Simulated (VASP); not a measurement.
Level of theory: modified Becke-Johnson potential (mBJ), VASP's PBE PAW potentials (set 64) (plane waves; VASP).

A VASP calculation is set up with these files.

File POSCAR:
```
CdTe
1
    4.7195135600     0.0000000000     0.0000000000
    0.0000000000     4.7195135600     0.0000000000
    0.0000000000     0.0000000000     6.2509581171
Cd Te
2 2
Direct
  0.0000000000   0.0000000000   0.0000000000
  0.5000000000   0.5000000000   0.5000000000
  0.5000000000   0.0000000000   0.2500000000
  0.0000000000   0.5000000000   0.7500000000
```

### KPOINTS_OPT
```
k-points along high-symmetry lines
15
Line-mode
Reciprocal
  0.000000   0.000000   0.000000 ! GAMMA
  0.500000   0.500000   0.000000 ! S

  0.000000   0.000000   0.000000 ! GAMMA
  0.000000   0.000000   0.500000 ! Z

  0.000000   0.000000   0.000000 ! GAMMA
  0.500000   0.000000   0.000000 ! X

  0.000000   0.000000   0.000000 ! GAMMA
  0.000000   0.500000   0.000000 ! Y

  0.000000   0.000000   0.000000 ! GAMMA
  0.500000   0.000000   0.500000 ! U

  0.000000   0.000000   0.000000 ! GAMMA
  0.000000   0.500000   0.500000 ! T

  0.500000   0.500000   0.000000 ! S
  0.500000   0.500000   0.500000 ! R

  0.000000   0.000000   0.500000 ! Z
  0.500000   0.500000   0.500000 ! R
```

### INCAR
```
! general
SYSTEM  = CdTe
PREC    = Accurate
ENCUT   = 400
LREAL   = .False.
LASPH   = .True.

! electronic loop
EDIFF   = 1E-6
NELM    = 200
ALGO    = Normal
LMAXMIX = 4
LMIXTAU = .True.

! smearing
ISMEAR  = 0
SIGMA   = 0.05

! functional
METAGGA = MBJ

! ions
ISIF    = 0

! output
LWAVE   = .False.
LCHARG  = .False.
LORBIT  = 11
```

**KPOINTS**
```
Automatic mesh
0
Gamma
5 5 4
0 0 0
```

POTCAR, in this order: Cd Te (PBE.64 set). Program: vasp_std. Read from the step before: WAVECAR.

Output of the run:

### OSZICAR
```
       N       E                     dE             d eps       ncg     rms          rms(c)
DAV:   1     0.118552274011E+04    0.11855E+04   -0.24766E+00   792   0.145E+01    0.432E+00
DAV:   2     0.118551661812E+04   -0.61220E-02   -0.18284E+00   792   0.995E+00    0.570E+00
DAV:   3     0.118550379777E+04   -0.12820E-01   -0.25114E-02  1026   0.934E-01    0.601E+00
DAV:   4     0.118559473919E+04    0.90941E-01   -0.11828E-01   858   0.194E+00    0.576E+00
DAV:   5     0.118617861362E+04    0.58387E+00   -0.64319E-01   816   0.389E+00    0.617E+00
DAV:   6     0.118603289004E+04   -0.14572E+00   -0.81178E-01   804   0.383E+00    0.769E+00
DAV:   7     0.118627529045E+04    0.24240E+00   -0.45693E-02   792   0.134E+00    0.935E+00
DAV:   8     0.118639256002E+04    0.11727E+00   -0.53989E-02   804   0.124E+00    0.115E+01
DAV:   9     0.118636317834E+04   -0.29382E-01   -0.38662E-03   896   0.425E-01    0.123E+01
DAV:  10     0.118645200550E+04    0.88827E-01   -0.50738E-03   798   0.613E-01    0.108E+01
DAV:  11     0.118641822530E+04   -0.33780E-01   -0.47017E-04   816   0.220E-01    0.110E+01
DAV:  12     0.118666386183E+04    0.24564E+00   -0.33546E-02   792   0.150E+00    0.671E+00
DAV:  13     0.118691773647E+04    0.25387E+00   -0.47186E-02   828   0.166E+00    0.103E+00
DAV:  14     0.118698726684E+04    0.69530E-01   -0.46602E-03   834   0.499E-01    0.356E-01
DAV:  15     0.118703315385E+04    0.45887E-01   -0.65912E-04   816   0.210E-01    0.385E-01
DAV:  16     0.118714521513E+04    0.11206E+00   -0.38265E-03   804   0.649E-01    0.170E+00
DAV:  17     0.118708565071E+04   -0.59564E-01   -0.80318E-03   792   0.866E-01    0.828E-01
DAV:  18     0.118707252946E+04   -0.13121E-01   -0.64222E-04   798   0.218E-01    0.626E-01
DAV:  19     0.118705963532E+04   -0.12894E-01   -0.40476E-04   816   0.135E-01    0.361E-01
DAV:  20     0.118701855919E+04   -0.41076E-01   -0.53284E-04   804   0.211E-01    0.604E-02
DAV:  21     0.118702196105E+04    0.34019E-02   -0.13969E-04   792   0.120E-01    0.413E-02
DAV:  22     0.118701634788E+04   -0.56132E-02   -0.19276E-05   804   0.369E-02    0.232E-02
DAV:  23     0.118701653679E+04    0.18891E-03   -0.48291E-06   834   0.217E-02    0.215E-02
DAV:  24     0.118701588374E+04   -0.65305E-03   -0.41008E-06   688   0.137E-02    0.238E-02
DAV:  25     0.118701788020E+04    0.19965E-02   -0.20136E-06   546   0.141E-02    0.853E-03
DAV:  26     0.118701856084E+04    0.68064E-03   -0.22283E-07   414   0.317E-03    0.324E-03
DAV:  27     0.118701862241E+04    0.61567E-04   -0.44407E-08   414   0.193E-03    0.199E-03
DAV:  28     0.118701882545E+04    0.20304E-03   -0.16710E-08   402   0.115E-03    0.484E-04
DAV:  29     0.118701889626E+04    0.70809E-04   -0.55016E-09   396   0.638E-04    0.174E-04
DAV:  30     0.118701889035E+04   -0.59116E-05   -0.19803E-09   396   0.302E-04    0.188E-04
DAV:  31     0.118701890169E+04    0.11341E-04   -0.69140E-10   396   0.155E-04    0.627E-05
DAV:  32     0.118701890979E+04    0.81037E-05   -0.35109E-10   396   0.124E-04    0.306E-05
DAV:  33     0.118701891686E+04    0.70696E-05   -0.87188E-11   396   0.690E-05    0.234E-05
DAV:  34     0.118701892148E+04    0.46220E-05   -0.19765E-11   396   0.386E-05    0.682E-06
DAV:  35     0.118701892384E+04    0.23611E-05   -0.54584E-12   396   0.238E-05    0.910E-06
DAV:  36     0.118701892191E+04   -0.19334E-05   -0.29406E-12   396   0.178E-05    0.264E-06
DAV:  37     0.118701892175E+04   -0.16443E-06    0.48624E-13   396   0.623E-06
   1 F= 0.11870189E+04 E0= 0.11870189E+04  d E =-.932038E-13
       N       E                     dE             ncg
       N       E                     dE             ncg
       N       E                     dE             ncg
       N       E                     dE             ncg
       N       E                     dE             ncg
       N       E                     dE             ncg
       N       E                     dE             ncg
```

### OUTCAR
```
------------------------ aborting loop because EDIFF is reached ----------------------------------------
  volume of cell :      139.23
      direct lattice vectors                 reciprocal lattice vectors
     4.719513560  0.000000000  0.000000000     0.211886244  0.000000000  0.000000000
     0.000000000  4.719513560  0.000000000     0.000000000  0.211886244  0.000000000
     0.000000000  0.000000000  6.250958117     0.000000000  0.000000000  0.159975476
  FREE ENERGIE OF THE ION-ELECTRON SYSTEM (eV)
  ---------------------------------------------------
  free  energy   TOTEN  =      1187.0189217471 eV

  energy  without entropy=     1187.0189217471  energy(sigma->0) =     1187.01892175

     CMBJ =    1.0000

     CMBJA=   -0.0120

     CMBJB=    1.0230

     CMBJE=    0.5000

    CMBJ =    1.2428

 total charge

# of ion       s       p       d       tot
------------------------------------------
    1        0.389   0.272   9.534  10.195
    2        0.389   0.272   9.534  10.195
    3        1.337   2.175   0.020   3.531
    4        1.337   2.175   0.020   3.531
--------------------------------------------------
tot          3.451   4.895  19.108  27.453
```
(Selected blocks of OUTCAR.)

### OUTCAR
```
 val. band max:        2.3405002824   @ k =   0.0000   0.0000   0.0000

 cond. band min:       3.9688145240   @ k =   0.0000   0.0000   0.0000


 Fermi energy:         2.5741170678

 k-point     1 :       0.0000    0.0000    0.0000
  band No.  band energies     occupation
      1      -8.5347      2.00000
      2      -8.1287      2.00000
      3      -6.0289      2.00000
      4      -6.0289      2.00000
      5      -6.0145      2.00000
      6      -5.8856      2.00000
      7      -5.8856      2.00000
      8      -5.8703      2.00000
      9      -5.7739      2.00000
     10      -5.7738      2.00000
     11      -5.7383      2.00000
     12      -5.1993      2.00000
     13      -1.3488      2.00000
     14       0.4347      2.00000
     15       0.4347      2.00000
     16       2.1627      2.00000
     17       2.1627      2.00000
     18       2.3405      2.00000
     19       3.9688      0.00000
     20       5.2322      0.00000
     21       5.4877      0.00000
     22       7.4329      0.00000

 k-point     2 :       0.2000    0.0000    0.0000
  band No.  band energies     occupation
      1      -8.4591      2.00000
      2      -8.1352      2.00000
      3      -6.0158      2.00000
      4      -5.9935      2.00000
      5      -5.9438      2.00000
      6      -5.9088      2.00000
      7      -5.8999      2.00000
      8      -5.8386      2.00000
      9      -5.7764      2.00000
     10      -5.7744      2.00000
     11      -5.7482      2.00000
     12      -5.1939      2.00000
     13      -1.3278      2.00000
     14       0.0873      2.00000
     15       0.6206      2.00000
     16       0.9422      2.00000
     17       1.9093      2.00000
     18       2.0398      2.00000
     19       4.9534      0.00000
     20       5.5030      0.00000
     21       6.5479      0.00000
     22       7.4153      0.00000

 k-point     3 :       0.4000    0.0000    0.0000
  band No.  band energies     occupation
      1      -8.3007      2.00000
...
```

mBJ is a potential without an energy functional, so only the levels count. Unless said otherwise, spin-orbit coupling is left out, though it shifts the bands of the heavy elements here.

The compound is CdTe in the zinc blende structure. This cell is a film held at an in-plane strain of +3 % and +3 %.
